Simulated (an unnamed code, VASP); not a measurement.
# Cross-check of In2SbSe2SBr (1T-SbSBr under In2Se2, AC) between VASP and the unnamed code, part 2 of 2

Wanted: the spread between two codes on one cell, functional and k mesh. Of the first pair: The structure shown is the start of the unnamed-code relaxation below; VASP solves that cell, so the two are compared at the walk's first step.

VASP 6.6.1 and the unnamed code.

So far: Starting point; the unnamed code: relaxation, PBE with D3(BJ).

**3. VASP: single point, PBE with D3(BJ), start cell, pair 1**

Level of this step: PBE with D3(BJ); plane waves and PAW (Br, Sb, S, Se, In_d) (VASP).

The same cell, functional, mesh and smearing now go to VASP, with its own data sets.

Lines of VASP's logs that name or quote its potential files are left out.

File INCAR:

```
SYSTEM = In2SbSe2SBr
PREC = Accurate
ENCUT = 400
EDIFF = 1E-06
NELM = 120
ISMEAR = -1
SIGMA = 0.05
LREAL = .FALSE.
ALGO = Normal
GGA = PE
IVDW = 12
NBANDS = 35
LORBIT = 11
LWAVE = .FALSE.
LCHARG = .FALSE.
ISIF = 2
LDIPOL = .TRUE.
IDIPOL = 3
DIPOL = 0.5 0.5 0.499
LVHAR = .TRUE.
LASPH = .TRUE.
GGA_COMPAT = .FALSE.
EFERMI = MIDGAP
NELMDL = -8
KPAR = 2
```

File POSCAR:

```
In2SbSe2SBr
1.0
    4.0951250000      0.0000000000      0.0000000000
   -2.0475630000      3.5464820000      0.0000000000
    0.0000000000      0.0000000000     52.9946640000
Br Sb S Se In
1 1 1 2 2
Direct
    0.6666668765      0.3333334273      0.3962663109
    0.0000000000      0.0000000000      0.4262940699
    0.3333335087      0.6666668546      0.4491349167
    0.0000000000      0.0000000000      0.5066878809
    0.0000000000      0.0000000000      0.6037336891
    0.6666668765      0.3333334273      0.5284156344
    0.6666668765      0.3333334273      0.5820059355
```

File KPOINTS:

```
Automatic mesh
0
Gamma
12 12 1
0 0 0
```

The projector-augmented-wave data sets are Br, Sb, S, Se and In_d (PBE family, release 64).

Command:

```
mpirun -np 2 vasp_std
```

Numbers of over 12 decimals in the logs are rounded to 6 here.

Output:

```text
[banner, memory and clock lines left out]
running    2 mpi-ranks, on    1 nodes
 distrk:  each k-point on    1 cores,    2 groups
 distr:  one band on    1 cores,    1 groups

 POSCAR found type information on POSCAR BrSbS SeIn
 POSCAR found :  5 types and       7 ions
 LDA part: xc-table for (Slater+PW92), standard interpolation
|                                                                             |
|           W    W    AA    RRRRR   N    N  II  N    N   GGGG   !!!           |
|           W    W   A  A   R    R  NN   N  II  NN   N  G    G  !!!           |
|           W    W  A    A  R    R  N N  N  II  N N  N  G       !!!           |
|           W WW W  AAAAAA  RRRRR   N  N N  II  N  N N  G  GGG   !            |
|           WW  WW  A    A  R   R   N   NN  II  N   NN  G    G                |
|           W    W  A    A  R    R  N    N  II  N    N   GGGG   !!!           |
|                                                                             |
|     One of the lattice vectors is very long (>50 A), but AMIN is rather     |
|     large. This can spoil convergence since charge sloshing might occur     |
|     along the long lattice vector. If problems with convergence are         |
|     observed, try to decrease AMIN to a smaller value (e.g. 0.01).          |
|     Note: This warning only applies if the self-consistency cycle is        |
|     used.                                                                   |
|                                                                             |

 POSCAR, INCAR and KPOINTS ok, starting setup
 FFT: planning ... GRIDC
 FFT: planning ... GRID_SOFT
 FFT: planning ... GRID
 WAVECAR not read
 entering main loop
       N       E                     dE             d eps       ncg     rms          rms(c)
DAV:   1     0.407997060897E+03    0.40800E+03   -0.18246E+04  1650   0.967E+02
DAV:   2     0.334760543805E+02   -0.37452E+03   -0.36857E+03  1782   0.255E+02
DAV:   3    -0.233137758370E+02   -0.56790E+02   -0.56039E+02  1652   0.112E+02
DAV:   4    -0.259245139657E+02   -0.26107E+01   -0.25946E+01  1748   0.299E+01
DAV:   5    -0.259913970916E+02   -0.66883E-01   -0.66827E-01  1852   0.454E+00
DAV:   6    -0.259934126794E+02   -0.20156E-02   -0.20154E-02  2108   0.774E-01
DAV:   7    -0.259934529427E+02   -0.40263E-04   -0.40262E-04  1956   0.957E-02
DAV:   8    -0.259934541368E+02   -0.11942E-05   -0.11939E-05  1833   0.162E-02    0.954E+00
DAV:   9    -0.249426273763E+02    0.10508E+01   -0.25501E+00  1665   0.145E+01    0.652E+00
DAV:  10    -0.249461792531E+02   -0.35519E-02   -0.13029E+00  1773   0.726E+00    0.196E+00
DAV:  11    -0.249332609746E+02    0.12918E-01   -0.24201E-01  1723   0.416E+00    0.802E-01
DAV:  12    -0.249316540774E+02    0.16069E-02   -0.40532E-02  1756   0.157E+00    0.465E-01
DAV:  13    -0.249324041257E+02   -0.75005E-03   -0.70578E-03  1685   0.740E-01    0.137E-01
DAV:  14    -0.249325443161E+02   -0.14019E-03   -0.88868E-04  1958   0.270E-01    0.855E-02
[...]
DAV:  19    -0.249327916240E+02   -0.26147E-04   -0.13190E-06  1179   0.125E-02    0.176E-03
DAV:  20    -0.249328054301E+02   -0.13806E-04   -0.55256E-07  1112   0.611E-03    0.114E-03
DAV:  21    -0.249328229463E+02   -0.17516E-04   -0.75729E-07  1141   0.800E-03    0.797E-04
DAV:  22    -0.249328409827E+02   -0.18036E-04   -0.13965E-06  1172   0.337E-03    0.661E-04
DAV:  23    -0.249328465822E+02   -0.55995E-05   -0.27521E-07  1096   0.180E-03    0.416E-04
DAV:  24    -0.249328486509E+02   -0.20686E-05   -0.55952E-08   901   0.133E-03    0.241E-04
DAV:  25    -0.249328506804E+02   -0.20295E-05   -0.43320E-08   940   0.856E-04    0.142E-04
DAV:  26    -0.249328513618E+02   -0.68143E-06   -0.14980E-08   809   0.846E-04
   1 F= -.26748763E+02 E0= -.26748128E+02  d E =-.126986E-02
```

Hardware: 2 MPI ranks of Intel Xeon Platinum 8375C at 2.90GHz (Ice Lake), shared host.

Parts of OUTCAR (step 3):

```text
ion  position               nearest neighbor table
   1  0.667  0.333  0.396-   2 2.85   2 2.85   2 2.85
   2  0.000  0.000  0.426-   3 2.66   3 2.66   3 2.66   1 2.85   1 2.85   1 2.85
   3  0.333  0.667  0.449-   2 2.66   2 2.66   2 2.66
   4  0.000  0.000  0.507-   6 2.63   6 2.63   6 2.63
   5  0.000  0.000  0.604-   7 2.63   7 2.63   7 2.63
   6  0.667  0.333  0.528-   4 2.63   4 2.63   4 2.63   7 2.84
   7  0.667  0.333  0.582-   5 2.63   5 2.63   5 2.63   6 2.84

  LATTYP: Found a hexagonal cell.
 ALAT       =     4.0951250000
 C/A-ratio  =    12.9409148683

 Subroutine GETGRP returns: Found  6 space group operations
 (whereof  6 operations were pure point group operations)

The static configuration has the point symmetry C_3v.

 Found     19 irreducible k-points:

   k-points           NKPTS =     19   k-points in BZ     NKDIM =     19   number of bands    NBANDS=     35

   dimension x,y,z NGX =    28 NGY =   28 NGZ =  350
   dimension x,y,z NGXF=    56 NGYF=   56 NGZF=  700

   ENCUT  =  400.0 eV  29.40 Ry    5.42 a.u.   6.68  6.68 86.42*2*pi/ulx,y,z

   NELECT =      56.0000    total number of electrons

 k-points in reciprocal lattice and weights: Automatic mesh
   0.00000000  0.00000000  0.00000000       0.007
   0.08333333 -0.00000000  0.00000000       0.042
   0.16666667 -0.00000000  0.00000000       0.042
   0.25000000 -0.00000000  0.00000000       0.042
   0.33333333 -0.00000000  0.00000000       0.042
   0.41666667  0.00000000  0.00000000       0.042
   0.50000000 -0.00000000  0.00000000       0.021
   0.08333333  0.08333333  0.00000000       0.042
   0.16666667  0.08333333  0.00000000       0.083
[...]
0.33333333  0.25000000  0.00000000       0.083
   0.33333333  0.33333333  0.00000000       0.014

 dipolmoment           0.000000      0.000000      0.023104 electrons x Angstroem

 average (electrostatic) potential at core
       1 -68.9616       2 -96.4616       3 -94.2234       4 -60.8438       5 -60.8186
       6-103.8797       7-103.8823

 E-fermi :  -2.7647

 k-point     1 :       0.0000    0.0000    0.0000
  band No.  band energies     occupation
    ...
     24      -4.1660      2.00000
     25      -4.1660      2.00000
     26      -4.0821      2.00000
     27      -4.0821      2.00000
     28      -2.9921      1.97901
     29      -2.7016      0.44092
     30      -1.9199      0.00000
     31      -1.0817      0.00000
     32      -1.0817      0.00000
     33      -0.8372      0.00000
    ...

 k-point     2 :       0.0833   -0.0000    0.0000
  band No.  band energies     occupation
    ...
     24      -4.5020      2.00000
     25      -4.2520      2.00000
     26      -4.1585      2.00000
     27      -3.9768      2.00000
     28      -2.9587      1.95948
     29      -2.4313      0.00254
     30      -1.5950      0.00000
     31      -1.0405      0.00000
     32      -0.9468      0.00000
     33      -0.4926      0.00000
    ...

 k-point     3 :       0.1667   -0.0000    0.0000
  band No.  band energies     occupation
    ...
     24      -4.7297      2.00000
     25      -4.4701      2.00000
     26      -4.3537      2.00000
     27      -3.7182      2.00000
     28      -3.0361      1.99124
     29      -1.9777      0.00000
     30      -1.0403      0.00000
     31      -0.6839      0.00000
     32      -0.5870      0.00000
     33      -0.0990      0.00000
    ...

 Edisp (eV)   -1.81591

  Total       1.66399     1.66399     3.59094    -0.00000     0.00000     0.00000
  in kB       3.46389     3.46389     7.47518    -0.00000     0.00000     0.00000
  external pressure =        4.80 kB  Pullay stress =        0.00 kB

  energy-cutoff  :      400.00
  volume of cell :      769.66
      direct lattice vectors                 reciprocal lattice vectors
     4.095125000  0.000000000  0.000000000     0.244192790  0.140984819  0.000000000
    -2.047563000  3.546482000  0.000000000     0.000000000  0.281969569  0.000000000
     0.000000000  0.000000000 52.994664000     0.000000000  0.000000000  0.018869824

 POSITION                                       TOTAL-FORCE (eV/Angst)
 -----------------------------------------------------------------------------------
      2.04756      1.18216     21.00000         0.000000     -0.000000     -1.425024
      0.00000      0.00000     22.59131        -0.000000     -0.000000      0.786309
      0.00000      2.36432     23.80175        -0.000000      0.000000      0.734774
      0.00000      0.00000     26.85175         0.000000     -0.000000     -0.658964
      0.00000      0.00000     31.99466         0.000000     -0.000000      0.636021
      2.04756      1.18216     28.00321         0.000000     -0.000000      0.731236
      2.04756      1.18216     30.84321         0.000000     -0.000000     -0.804352
 -----------------------------------------------------------------------------------
    total drift:                               -0.001183     -0.000886     -0.000452

  FREE ENERGIE OF THE ION-ELECTRON SYSTEM (eV)
  ---------------------------------------------------
  free  energy   TOTEN  =       -26.7487626161 eV

  energy  without entropy=      -26.7474927609  energy(sigma->0) =      -26.74812769

 vacuum level on the upper side and lower side of the slab         2.563         2.275

 total charge
# of ion       s       p       d       tot
------------------------------------------
    1        1.621   3.230   0.024   4.876
    2        1.365   0.829   0.074   2.268
    3        1.361   2.319   0.000   3.680
    4        1.468   2.353   0.023   3.844
    5        1.466   2.358   0.021   3.846
    6        0.860   0.665   9.886  11.410
    7        0.860   0.662   9.886  11.409
--------------------------------------------------
tot          9.003  12.416  19.914  41.332

[... 3 further parts left out ...]
```

**4. Side by side**

Known differences besides the potentials themselves: the unnamed code cuts the interaction across the vacuum, VASP repeats the sheet with a dipole correction (LDIPOL); the data sets hold 86 valence electrons in the unnamed code (on its default PAW (the set named soft_2) files) and 56 in VASP; the cutoff is 420 eV in the unnamed code and 400 eV in VASP. Total energies have different zeros and are not compared.

Forces (eV/Å; atoms numbered as in POSCAR):

| atom | unnamed code x, y, z | VASP x, y, z |
| --- | --- | --- |
| Br1 | 0.000, 0.000, -1.445 | 0.000, 0.000, -1.425 |
| Sb2 | 0.000, 0.000, 0.803 | 0.000, 0.000, 0.786 |
| S3 | 0.000, 0.000, 0.738 | 0.000, 0.000, 0.735 |
| Se4 | 0.000, 0.000, -0.641 | 0.000, 0.000, -0.659 |
| Se5 | 0.000, 0.000, 0.619 | 0.000, 0.000, 0.636 |
| In6 | 0.000, 0.000, 0.714 | 0.000, 0.000, 0.731 |
| In7 | 0.000, 0.000, -0.788 | 0.000, 0.000, -0.804 |

The forces differ by 9.4 meV/Å r.m.s., which is 1.9 % of the r.m.s. force of 0.498 eV/Å (both taken over all components). Where the cell holds vacuum, a pressure given here is an average over it and none of the material.

**5. The unnamed code: relaxation, PBE with D3(BJ)**

This run makes the geometry at which the two programs are then compared.

The structure compared here is the end of the unnamed-code relaxation.

This is the run of step 2 again, met here at its other cell.

**6. VASP: single point, PBE with D3(BJ), relaxed cell, pair 2**

The same cell, functional, mesh and smearing now go to VASP, with its own data sets.

INCAR is that of step 3.

File POSCAR:

```
In2SbSe2SBr
1.0
    3.9951131975      0.0000000000      0.0000000000
   -1.9975565987      3.4598695200      0.0000000000
    0.0000000000      0.0000000000     52.9946636305
Br Sb S Se In
1 1 1 2 2
Direct
    0.6666666667      0.3333333333      0.3898522522
    0.0000000000      0.0000000000      0.4259991260
    0.3333333333      0.6666666667      0.4517235052
    0.0000000000      0.0000000000      0.5052339666
    0.0000000000      0.0000000000      0.6073084297
    0.6666666667      0.3333333333      0.5298705856
    0.6666666667      0.3333333333      0.5825505961
```

KPOINTS is that of step 3.

Command:

```
mpirun -np 2 vasp_std
```

Output:

```text
[banner, memory and clock lines left out]
running    2 mpi-ranks, on    1 nodes
[...]
LDA part: xc-table for (Slater+PW92), standard interpolation
 [... a notice as in an earlier step ...]

 POSCAR, INCAR and KPOINTS ok, starting setup
[...]
entering main loop
       N       E                     dE             d eps       ncg     rms          rms(c)
DAV:   1     0.414495914400E+03    0.41450E+03   -0.18350E+04  1626   0.977E+02
DAV:   2     0.337395164885E+02   -0.38076E+03   -0.37468E+03  1782   0.255E+02
DAV:   3    -0.234058512491E+02   -0.57145E+02   -0.56470E+02  1604   0.113E+02
DAV:   4    -0.261959992592E+02   -0.27901E+01   -0.27744E+01  1744   0.317E+01
[...]
DAV:  26    -0.252322045226E+02   -0.11870E-05   -0.14440E-08   769   0.764E-04    0.175E-04
DAV:  27    -0.252322064485E+02   -0.19259E-05   -0.30802E-08   877   0.757E-04    0.170E-04
DAV:  28    -0.252322066548E+02   -0.20626E-06   -0.30910E-09   755   0.561E-04
   1 F= -.27104842E+02 E0= -.27104841E+02  d E =-.384114E-05
```

OUTCAR, selected parts (step 6):

```text
 Edisp (eV)   -1.87264

  Total      -0.07428    -0.07428    -0.06634    -0.00000     0.00000    -0.00000
  in kB      -0.16247    -0.16247    -0.14510    -0.00000     0.00000    -0.00000
  external pressure =       -0.16 kB  Pullay stress =        0.00 kB

 POSITION                                       TOTAL-FORCE (eV/Angst)
 -----------------------------------------------------------------------------------
      1.99756      1.15329     20.66009        -0.000000     -0.000000      0.021181
      0.00000      0.00000     22.57568        -0.000000     -0.000000     -0.018520
     -0.00000      2.30658     23.93894        -0.000000     -0.000000     -0.004623
      0.00000      0.00000     26.77470        -0.000000     -0.000000     -0.016179
      0.00000      0.00000     32.18411        -0.000000      0.000000      0.014552
      1.99756      1.15329     28.08031         0.000000      0.000000      0.015788
      1.99756      1.15329     30.87207         0.000000     -0.000000     -0.012198
 -----------------------------------------------------------------------------------
    total drift:                               -0.000001     -0.000000      0.001488

  FREE ENERGIE OF THE ION-ELECTRON SYSTEM (eV)
  ---------------------------------------------------
  free  energy   TOTEN  =       -27.1048424330 eV

  energy  without entropy=      -27.1048385919  energy(sigma->0) =      -27.10484051

[... 1 part as in an earlier step ...]

[... 2 further parts left out ...]
[key lines of the parts left out:]
E-fermi :  -2.6751
```

**7. Differences**

What differs besides the data sets and the points named for the pairs above, as far as they apply: the data sets hold 86 valence electrons in the unnamed code (on its default PAW (the set named soft_2) files) and 56 in VASP. Total energies have different zeros and are not compared.

Compared:

| quantity | unnamed code | VASP | difference |
| --- | --- | --- | --- |
| gap on the k mesh (eV) | 0.936 | 0.934 | +0.001 |

The largest component of a force difference here is 22 meV/Å. A gap on the mesh is an upper bound, since the band edges may lie between its points. Where the cell holds vacuum, a pressure given here is an average over it and none of the material.

**8. Summary of results**

```
r.m.s. force difference (single point, PBE with D3(BJ), start cell, pair 1)           : 1.9 % of the r.m.s. force
difference in gap on the k mesh (single point, PBE with D3(BJ), relaxed cell, pair 2) : 0.0012 eV
r.m.s. force difference (single point, PBE with D3(BJ), relaxed cell, pair 2)         : 9.1 meV/Å
```

In words: The r.m.s. force difference is 9.1 meV/Å (single point, PBE with D3(BJ), relaxed cell, pair 2), within the 12 meV/Å picked in this series as the mark of a large difference. The data sets hold unlike numbers of valence electrons (86 in the unnamed code and 56 in VASP), so part of the differences may come from the potentials. How closely two codes agree says nothing of how well the functional describes the real material.

[Lines on the potential files, build, host, timing and source positions are cut from VASP's logs without a mark.]

[Logs are printed without paths, hosts, clocks, repeated set-up lines and the standing remarks that a program may print on its own settings, such as how far it seeks lower states.]

[Hosts, paths, dates, database ids (printed as entryN), source tags and the programs' standing remarks are cut or masked in the printed files.]

[VASP runs that did not converge can be left out without a line of their own.]
